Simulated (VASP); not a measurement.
Method: PBEsol GGA, VASP's PBE PAW potentials (set 64) (plane waves; VASP).

VASP ran on this input.

File KPOINTS:
```
Automatic mesh
0
Gamma
6 6 3
0 0 0
```

**POSCAR**
```
CdI2
1.0
  2.1107182098  -3.6558714641   0.0000000000
  2.1107182098   3.6558714641   0.0000000000
  0.0000000000   0.0000000000   6.8535894882
Cd I
1 2
Cartesian
  2.1107182098  -3.6558714641   0.0000000000
  2.1107182098   1.2186262586   1.7037600738
  2.1107182098  -1.2186262586   5.1498294144
```

**INCAR**
```
SYSTEM = CdI2
PREC = Accurate; ENCUT = 400; LREAL = .FALSE.
LASPH = .TRUE.
EDIFF = 1E-8; NELM = 100; ALGO = Normal
LMAXMIX = 4
ISMEAR = 0; SIGMA = 0.05
GGA = PS
IBRION = 1; NSW = 30; ISIF = 2
EDIFFG = -0.001
LWAVE = .FALSE.; LCHARG = .FALSE.
```

POTCAR, in this order: Cd I (PBE.64 set). Program: vasp_std.

Without a dispersion term in the relaxation, distances and binding between the weakly bound layers, chains or molecules are unreliable, and so is what depends on them.

Q: Predict the energy per atom (σ→0).

A: 
```
Property                       Result
---------------------  --------------
energy per atom (σ→0)  -2124 meV/atom
```

**OSZICAR**
```
...
       N       E                     dE             d eps       ncg     rms          rms(c)
DAV:   1    -0.637164317227E+01    0.48045E-06   -0.49933E-04   580   0.985E-02    0.110E-02
DAV:   2    -0.637164476553E+01   -0.15933E-05   -0.18469E-05   672   0.222E-02    0.402E-03
DAV:   3    -0.637164470403E+01    0.61504E-07   -0.18874E-07   723   0.279E-03    0.277E-03
DAV:   4    -0.637164462572E+01    0.78303E-07   -0.60811E-08   655   0.139E-03    0.854E-04
DAV:   5    -0.637164459343E+01    0.32290E-07   -0.66101E-09   346   0.451E-04    0.265E-04
DAV:   6    -0.637164459309E+01    0.33833E-09   -0.57171E-10   309   0.166E-04
   3 F= -.63716446E+01 E0= -.63716446E+01  d E =-.939136E-06
```

The compound is CdI2 in the 1T layered structure. This run relaxes the ions in a fixed cell. Symmetry was kept, so distortions that lower it aren't found. The start is the result of an earlier pass.
